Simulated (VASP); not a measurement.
Write the native input for VASP 6.6.1 that does the following.

```
Task                   : single point
Functional             : PBE
Dispersion             : D3(BJ)
Potentials or basis    : VASP PAW PBE potentials, release 64 (Al, Bi_d, F)
Cutoff                 : 520 eV
k mesh                 : 9 × 9 × 1
Occupations            : gaussian, width 0.02 eV
Spin                   : no spin polarisation
Dipole correction      : yes
Further INCAR settings : ALGO = Fast; EDIFF = 1e-07; NBANDS = 24
```

The structure of AlBiF2 lies in POSCAR:

```
AlBiF2
1.0
    4.7459969952      0.0000000000      0.0000000000
   -2.3729984976      4.1101539641      0.0000000000
    0.0000000000      0.0000000000     33.2533333376
Al Bi F
1 1 2
Direct
    0.3333333333      0.6666666667      0.4912951640
    0.6666666667      0.3333333333      0.4723756412
    0.3333333333      0.6666666667      0.5417719647
    0.6666666667      0.3333333333      0.4110568288
```

The cell was built by a generator and needn't be a form met in nature.

The input as run:

INCAR

```
SYSTEM = AlBiF2
PREC = Accurate ; ENCUT = 520
EDIFF = 1E-7 ; ISMEAR = 0
SIGMA = 0.02 ; LREAL = .FALSE.
LASPH = .TRUE. ; NELM = 100
ALGO = Fast ; ISIF = 2
LWAVE = .FALSE. ; LCHARG = .FALSE.
LDIPOL = .TRUE. ; IDIPOL = 3
DIPOL = 0.5 0.5 0.479 ; GGA = PE
IVDW = 12 ; NBANDS = 24
```

KPOINTS

```
regular mesh
0
G
  9 9 1
  0 0 0
```

Potentials or basis: VASP PAW PBE potentials, release 64 (Al, Bi_d, F).

Command:

```console
$ cat potpaw_PBE.64/Al/POTCAR potpaw_PBE.64/Bi_d/POTCAR potpaw_PBE.64/F/POTCAR > POTCAR
$ mpirun -np 1 vasp_std > vasp.out
```

It gave:

- Largest force: 0.136 eV/Å
- Band gap on the k mesh: 0.33 eV, direct
- Dispersion energy per atom: -0.084 eV

Caveat: spin-orbit coupling is left out, which as a rule narrows the gap of such compounds by several tenths of an eV.

Run time: 6.5 min on 1 thread of Intel(R) Xeon(R) 6975P-C (Granite Rapids), on a shared host, peak memory 0.81 GiB.
